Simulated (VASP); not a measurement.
Consider the following.

```xyz
2
Lattice="0.0000 2.6504 2.6504 2.6504 0.0000 2.6504 2.6504 2.6504 0.0000" Properties=species:S:1:pos:R:3 pbc="T T T"
Ge     0.0000     0.0000     0.0000
Ge     1.3252     1.3252     1.3252
```

Computed with LDA (Ceperley-Alder, Perdew-Zunger), VASP's LDA PAW potentials (set 64) (plane waves; VASP). Settings: 500 eV cut-off, 9×9×9 Γ-centred mesh, Gaussian smearing of 0.050 eV, potentials Ge_d.

Task: The ions, cell shape and volume at an external pressure of 20.0 GPa are relaxed. Give the cell that the relaxation ends in.

Result: 
```xyz
2
Lattice="0.0000 2.6476 2.6476 2.6476 0.0000 2.6476 2.6476 2.6476 0.0000" Properties=species:S:1:pos:R:3 pbc="T T T"
Ge     0.0000     0.0000     0.0000
Ge     1.3238     1.3238     1.3238
```
Space group Fd-3m (227), at a tolerance of 0.03 Å.

The compound is Ge in the diamond structure. This run relaxes it under an external pressure of 20 GPa, from a cell already compressed close to the final one. At this pressure the diamond structure is no longer germanium's stable phase (the β-tin structure is denser and takes over), so the cell is that of a compressed metastable phase. Symmetry was kept, so distortions that lower it aren't found.
